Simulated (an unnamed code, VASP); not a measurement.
# Cross-check of ReOs (Os-Re-Re-Os stack, (100) layers) between VASP and the unnamed code, part 3 of 3

Aim: how closely do two programs agree when they are given the same cell, functional and k mesh? The cell is taken from a series of runs on this material, whose earlier steps may have relaxed, scaled, displaced or heated it; both programs get it as it stands.

VASP 6.6.1 and the unnamed code.

So far: The starting structure; VASP: zone-centre phonons, PBEsol.

## Step 3: unnamed code: zone-centre phonons, PBEsol

Level of this step: the unnamed code beside VASP: Kohn-Sham DFT, plane waves, PBEsol (unnamed code).

The unnamed code runs on its PAW soft_1 files.

The same cell, functional, mesh and smearing now go to the unnamed code, which takes its cutoff from its data sets.

input.yaml reads:

```yaml
crystal:
  lattice:
    - [2.7094951847, 0.0, 0.0]
    - [0.0, 2.7094951847, 0.0]
    - [0.0, 0.0, 35.466521122]
  atoms:
    - { symbol: Os, position: [0.0, 0.0, 0.1585807733] }
    - { symbol: Re, position: [0.5, 0.5, 0.2077463179] }
    - { symbol: Re, position: [0.0, 0.0, 0.2668776223] }
    - { symbol: Os, position: [0.5, 0.5, 0.3160431669] }
  periodic: [true, true, false]
kpoints:
  mp_grid: { grid: [6, 6, 1] }
hamiltonian:
  xc: pbesol
  pseudopotentials: { kind: paw, paw: { folder: soft_1 }, xc_functional: pbe }
scf:
  occupations: { method: methfessel_paxton, width: 0.2 }
output:
  eigenvalues: true
phonons:
  method: dfpt
  qmesh: [2, 2, 1]
  temperatures: { t_max: 1000, t_step: 50 }
  qpath:
    path: [[0.0, 0.0, 0.0], [0.0, 0.5, 0.0], [0.5, 0.5, 0.0], [0.0, 0.0, 0.0]]
    npoints: 10
```

Started as:

```
> dft run input.yaml --threads 4 --pin off --max-ram 12288MiB --backend cpu --events-out ev --progress --plain --runs-dir out
```

Numbers of over 12 decimals in the logs are rounded to 6 here.

The log of the run:

```text
Warning: crystal.symmetry: narrowed to the stabiliser of the run's FFT grids — unitary ops 16 → 8. A phonons.method: dfpt run fills in the rows of the dynamical matrix that it does not solve by its symmetry operations, which is exact only for operations that map its FFT grids onto themselves: filled in by any other, the frequencies could depend on the order in which like atoms are typed, or, by more than the grids' own error, on where the crystal sits among the grids' points. Excluded: 8 operations. The run can therefore solve more perturbations, solve them on more k-points, or both, and cost more. [rest of the remark cut]
Engine: dft, aarch64-unknown-linux-gnu
Pseudopotentials: kind: paw
Pseudopotential: Os, paw, valence charge 16, recommended cutoff 420 eV (normal), soft_1/Os.paw
Pseudopotential: Re, paw, valence charge 15, recommended cutoff 420 eV (normal), soft_1/Re.paw
Functional definition: PBEsol
  exchange = pbesol_x
  correlation = pbesol_c
Crystal: 4 atoms, lattice volume = 260.373 Å³
Basis set: ecut = 420 eV, 5187 PW (Γ), exchange–correlation on 40×40×480 points (8 copies of the dense FFT grid, shifted against one another)
Bands: 38, of which v1, the nominal top of the filled ones, is band 31 counted from 1 (30 counted from 0)
Symmetry: 16 space group operations
k-points: 10 of 36 (irreducible under 8 space group operations)
Non-local potential: Os, projectors of the file, l = 0: 3, l = 1: 2, l = 2: 2, l = 3: 1
Non-local potential: Re, projectors of the file, l = 0: 3, l = 1: 2, l = 2: 2, l = 3: 1
PAW form: soft (Blöchl's): semilocal exchange-correlation on the pseudo side does not see the compensation charge
PAW frozen core: Os, regenerated for the run's functional, and the local potential with it (the file was generated under x = pbe(κ = 0.804, μ = 0.219515), c = pbe(β = 0.066725))
PAW frozen core: Re, regenerated for the run's functional, and the local potential with it (the file was generated under x = pbe(κ = 0.804, μ = 0.219515), c = pbe(β = 0.066725))
PAW one-centre angular grid: Os, 590 points (default); XC on 64 Gauss nodes
PAW one-centre angular grid: Re, 590 points (default); XC on 64 Gauss nodes
Initial density: superposition of atomic densities (neutral atoms: chi_scale 0, normalization atom)
Initial wavefunctions: pseudopotential atomic-orbital guess
Functional: x = pbesol(κ = 0.804, μ = 0.123457), c = pbesol(β = 0.046)
SCF iter   1: F=—  HF=-43979.577092 eV  |F-HF|=—  |Δ(HF+E_count)|=         —  Δρ=3.36e-2  dr2=1.10e1  ethr=3.10e-3  ⟨swp⟩=16.8  Hψ=2948  notcnv=0
preconditioner: auto → LDOS  [insulator: Δε(μ)=0.236 eV  Ē_g=5.894 eV  σ=0.200 eV  W_gap=0.71  n_scr=24 (ndim 8)  ℏωp=12.6 eV  f_vac=0.722  D(μ)=3.69/eV (n_scr^D=18)  ε∞_Penn≈5.6  β→1.0]
SCF iter   2: F=—  HF=-43979.683957 eV  |F-HF|=—  |Δ(HF+E_count)|=   1.07e-1  S|Δr|=    0.00e0  Δρ=3.84e-2  dr2=9.10e0  ethr=3.10e-3  ⟨swp⟩=4.7  Hψ=1245  notcnv=0  defer=15
SCF iter   3: F=—  HF=-43977.564866 eV  |F-HF|=—  |Δ(HF+E_count)|=    2.12e0  S|Δr|=    0.00e0  Δρ=6.67e-3  dr2=3.57e-1  ethr=3.10e-3  ⟨swp⟩=3.8  Hψ=1050  notcnv=0  defer=13
SCF iter   4: F=—  HF=-43977.545480 eV  |F-HF|=—  |Δ(HF+E_count)|=   1.94e-2  S|Δr|=    0.00e0  Δρ=2.13e-3  dr2=4.71e-2  ethr=5.75e-4  ⟨swp⟩=3.3  Hψ=787  notcnv=0  defer=13
SCF iter   5: F=—  HF=-43977.541793 eV  |F-HF|=—  |Δ(HF+E_count)|=   3.69e-3  S|Δr|=    0.00e0  Δρ=8.88e-4  dr2=2.52e-3  ethr=7.60e-5  ⟨swp⟩=3.9  Hψ=766  notcnv=0  defer=13
SCF iter   6: F=—  HF=-43977.542835 eV  |F-HF|=—  |Δ(HF+E_count)|=   1.04e-3  S|Δr|=    0.00e0  Δρ=3.59e-4  dr2=1.20e-3  ethr=4.06e-6  ⟨swp⟩=3.2  Hψ=819  notcnv=0  defer=13
SCF iter   7: F=—  HF=-43977.542791 eV  |F-HF|=—  |Δ(HF+E_count)|=   4.35e-5  S|Δr|=    0.00e0  Δρ=1.35e-4  dr2=1.09e-4  ethr=1.94e-6  ⟨swp⟩=3.4  Hψ=676  notcnv=0  defer=13
SCF iter   8: F=—  HF=-43977.542800 eV  |F-HF|=—  |Δ(HF+E_count)|=   8.45e-6  S|Δr|=    0.00e0  Δρ=6.23e-5  dr2=2.04e-5  ethr=1.76e-7  ⟨swp⟩=4.1  Hψ=907  notcnv=0  defer=13
SCF iter   9: F=—  HF=-43977.542815 eV  |F-HF|=—  |Δ(HF+E_count)|=   1.49e-5  S|Δr|=    0.00e0  Δρ=2.27e-5  dr2=1.22e-6  ethr=3.29e-8  ⟨swp⟩=3.5  Hψ=683  notcnv=0  defer=13
SCF iter  10: F=—  HF=-43977.542772 eV  |F-HF|=—  |Δ(HF+E_count)|=   4.21e-5  S|Δr|=    0.00e0  Δρ=6.50e-6  dr2=9.25e-8  ethr=1.97e-9  ⟨swp⟩=4.4  Hψ=952  notcnv=0  defer=13
SCF iter  11: F=—  HF=-43977.542773 eV  |F-HF|=—  |Δ(HF+E_count)|=   9.59e-7  S|Δr|=    0.00e0  Δρ=1.83e-6  dr2=1.12e-8  ethr=1.49e-10  ⟨swp⟩=3.5  Hψ=807  notcnv=0  defer=13
SCF iter  12: F=—  HF=-43977.542773 eV  |F-HF|=—  |Δ(HF+E_count)|=   4.49e-8  S|Δr|=    0.00e0  Δρ=8.89e-7  dr2=3.44e-9  ethr=1.81e-11  ⟨swp⟩=3.5  Hψ=836  notcnv=0  defer=13
SCF iter  13: F=—  HF=-43977.542773 eV  |F-HF|=—  |Δ(HF+E_count)|=   7.95e-9  S|Δr|=    0.00e0  Δρ=3.14e-7  dr2=4.58e-10  ethr=5.55e-12  ⟨swp⟩=3.2  Hψ=725  notcnv=0  defer=13
SCF iter  14: F=—  HF=-43977.542773 eV  |F-HF|=—  |Δ(HF+E_count)|=   4.62e-9  S|Δr|=    0.00e0  Δρ=1.31e-7  dr2=3.22e-11  ethr=1.00e-12  ⟨swp⟩=3.3  Hψ=769  notcnv=0  defer=13
SCF iter  15: F=-43977.542773 eV  HF=-43977.542773 eV  |F-HF|=4.80e-10  |Δ(HF+E_count)|=  1.60e-10  S|Δr|=    0.00e0  Δρ=4.19e-8  dr2=3.11e-12  ethr=1.00e-12  ⟨swp⟩=20.9  Hψ=3399  notcnv=0
SCF 1 converged in 15 iterations: F = -43977.542773 eV  dr2 = 3.11e-12
  greatest PAW one-centre occupation: 1.000 electrons in one spin orbital (limit 2), on the Os atom at site 3 (counted from 0), in its partial waves of l = 0
phonons: the bands overlap, so this run is a metal and interpolates without the dipole-dipole term. If the crystal is really an insulator or semiconductor, its LO-TO splitting is missing
NSCF: frozen V_eff on 10 k-points
NSCF: frozen V_eff on 16 k-points
DFPT response loops at q = (0, 0, 0) (fractional): preconditioner auto → none (partly filled bands, converged f_vac=0.726); β = 0.50; Broyden in place of MSR1
NSCF: frozen V_eff on 32 k-points
DFPT response loops at q = (0, -0.5, 0) (fractional): mixed as the last ones told, above
NSCF: frozen V_eff on 32 k-points
DFPT response loops at q = (-0.5, -0.5, 0) (fractional): mixed as the last ones told, above
SCF converged after 15 iterations
Stability not checked: this state was not tested for a lower state beside it, because cold or Methfessel-Paxton smearing, or corrected tetrahedra, fill the levels in a way that the test cannot read (fill_not_monotonic; see scf.lower_state_search)
Free energy (F): -43977.542773 eV
Harris-Foulkes:  -43977.542773 eV  (|F-HF|=4.80e-10)
Internal energy: -43977.525411 eV  (E = F + TS)
E sigma→0 (E₀):  -43977.538433 eV
Entropy (-TS):   -0.017363 eV (-4.341 meV/atom)
Fermi energy:    -4.925931 eV
Step filling:    the computed levels leave a gap of 0.0000 eV = 0.0 smearing widths at the electron count; against every level under it full and every level over it empty, smearing changes F+E_penalty+E_count by -17.474 meV and its σ→0 estimate by -13.133 meV
--- Per-component energies (eV) ---
  E_band       = -2116.313367
  E_kinetic    = 2032.083118
  E_local      = -304804.322583  (includes V_loc(G=0)·N_el)
  E_nonlocal   = 567.919076
  E_hartree    = 150985.086907
  E_xc         = -1171.264851
  E_vxc        = -1068.717425  (∫ρ·V_xc dr)
  E_paw        = -34983.136416  (= ΣΔE_a)
  E_vpaw       = -813.450457  (= ΣTr[D̂ρ^β])
  E_aug_tail   = 0.001037  (compensation charges beyond the density's cutoff)
  E_ewald      = 143395.145653
  E_core_change = 0.962649  (= ΣΔE_core)
  E_smearing   = -0.017363  (= −TS)
  E_closure    = -0.000000  (closes the sum)
  Σ components = -43977.542773   (vs F -43977.542773, Δ=0.00e0)
--- Band table (eV; the first three rows and the last of 10) ---
  k-point 0: bands = [... 27 lower, -6.0687, -6.0025, -6.0025, -4.8643, -3.9857, -3.8156, -3.7628, -3.3942, ... 3 higher]
  k-point 1: bands = [... 27 lower, -6.2349, -5.6271, -5.4445, -5.4406, -5.1414, -4.9338, -4.7562, -3.5963, ... 3 higher]
  k-point 2: bands = [... 27 lower, -6.6792, -6.4945, -6.3391, -6.2513, -5.9691, -3.9877, -3.6781, -3.6242, ... 3 higher]
  k-point 9: bands = [... 27 lower, -4.3676, -3.2657, -3.2657, -2.2441, -2.2441, -1.1582, -1.1582, -0.6906, ... 3 higher]
--- Phonons (Γ-DFPT): 8 representative perturbations + reference (Σ response iterations 42) ---
  ASR residual: 9.959e-5 → 0.000e0 eV/Å²; symmetrization residual: 1.008e-4 eV/Å²
  The last average, over the group as it would stand without the narrowing to the FFT grids, took up to 3.675e-5 eV/Å² of the zone centre's force constants
  ASR residual per site (eV/Å²): 4.43e-5 9.96e-5 2.62e-5 5.79e-5
  Γ frequencies (cm⁻¹): 0.00 0.00 0.00 53.05 53.05 99.99 125.47 125.47 144.31 144.31 166.24 183.99
--- Phonons (arbitrary-q DFPT): 3 irreducible q on the 2×2×1 mesh ---
  q = [0.0000, 0.0000, 0.0000] (star 1, of the zone-centre solve; hermiticity 1.50e-5, symmetrization 2.58e-12, taken by the last average 2.74e-6): -0.00 0.00 0.00 53.05 53.05 99.99 125.47 125.47 144.31 144.31 166.24 183.99
  q = [0.0000, -0.5000, 0.0000] (star 2, 12 solved perturbations on 16 of 36 k-point pairs; hermiticity 2.73e-6, symmetrization 7.70e-9, taken by the last average 1.63e-6): 84.77 84.77 98.91 98.91 111.17 111.17 112.99 112.99 168.27 168.27 206.28 206.28
  q = [-0.5000, -0.5000, 0.0000] (star 1, 8 solved perturbations in 104 linear systems a pass and spin channel, the states on 16 of 36 k-point pairs; hermiticity 4.76e-6, symmetrization 3.64e-9, taken by the last average 2.10e-6): -80.33 -80.33 -76.82 -76.82 80.96 80.96 126.37 126.37 153.14 153.14 171.93 171.93
  sum rule: each row above includes the acoustic sum rule's correction from the zone centre's row sums; it moved no ω² by more than (0.38 cm⁻¹)²
  mesh force constants: q→R imaginary residual 2.09e-17; ASR residual 9.959e-5 → 0.000e0 eV/Å²; symmetrization residual 5.329e-15 eV/Å²
  interpolated dispersion: 31 rows × 12 modes
  density of states and harmonic sums: on the 24×24×1 q-mesh, interpolated from the force constants of a 2×2×1 supercell (no non-analytic term)
  largest difference from the sums on the solved wave vectors: F 2.98e-1 eV, S 3.92e-4 and C_V 9.70e-5 eV/K
  zero-point energy: 0.083305 eV/cell   skipped modes (ω ≤ 0): 70, of them read as no rigid motion or as one in doubt: 67 (6.458e-1 modes/cell left out, lowest -80.33 cm⁻¹)   left out of the sums: 5.43e-2 of the cell's modes: C_V's classical limit lies that fraction below 3 k_B per atom; for a crystal, a wire or a layer, F and S can be off by more, and a phonons.interpolated_qmesh denser along its periods is the remedy for the sampling
```

The job ended after 2.4 min (4 threads of Arm Neoverse V2, shared host; peak memory 1.1 GiB).

In the SCF lines HF is the Harris–Foulkes energy and dr2 the Hartree energy of the density residual, in eV; the loop may stop once dr2 is under the threshold and the program's other checks hold. Hψ counts applications of the Hamiltonian.

## Step 4: Comparison

Known differences besides the potentials themselves: the unnamed code cuts the interaction across the vacuum, VASP repeats the sheet without a dipole correction; VASP's run holds the zone centre alone; the data sets hold 62 valence electrons in the unnamed code (on its PAW soft_1 files) and 30 in VASP; the cutoff is 420 eV in the unnamed code and 600 eV in VASP; the unnamed code makes its cores anew for this functional, VASP keeps those of its PBE data sets. Total energies have different zeros and are not compared.

Compared:

| quantity | unnamed code | VASP | difference |
| --- | --- | --- | --- |
| optical mode 1 to 2 (cm⁻¹) | 53.0 | 53.1 | -0.16 % |
| optical mode 3 (cm⁻¹) | 100.0 | 101.0 | -0.99 % |
| optical mode 4 to 5 (cm⁻¹) | 125.5 | 123.9 | +1.24 % |
| optical mode 6 to 7 (cm⁻¹) | 144.3 | 143.4 | +0.62 % |
| optical mode 8 (cm⁻¹) | 166.2 | 168.0 | -1.02 % |
| optical mode 9 (cm⁻¹) | 184.0 | 185.3 | -0.73 % |

Modes are paired by rising frequency, not by their patterns, so a pair may set unlike modes beside each other; they are those without the splitting of longitudinal modes. Where the cell holds vacuum, a pressure given here is an average over it and none of the material.

## Step 5: Summary of results

```
r.m.s. difference of the optical zone-centre modes, each program's sorted by frequency (zone-centre phonons, PBEsol) : 1.2 cm⁻¹
difference in optical mode 4 to 5 (zone-centre phonons, PBEsol)                                                      : +1.2 %
```

The r.m.s. difference of the optical zone-centre modes, each program's sorted by frequency is 1.2 cm⁻¹ (zone-centre phonons, PBEsol). The data sets hold unlike numbers of valence electrons (62 in the unnamed code and 30 in VASP), so part of the differences may come from the potentials. Among the rows given in per cent, the largest difference of the zone-centre phonons, PBEsol pair is in optical mode 4 to 5, +1.2 %. How closely two codes agree says nothing of how well the functional describes the real material.

[Lines on the potential files, build, host, timing and source positions are cut from VASP's logs without a mark.]

[Logs are printed without paths, hosts, clocks, repeated set-up lines and the standing remarks that a program may print on its own settings, such as how far it seeks lower states.]

[Hosts, paths, dates, database ids (printed as entryN), source tags and the programs' standing remarks are cut or masked in the printed files.]

[VASP runs that did not converge can be left out without a line of their own.]
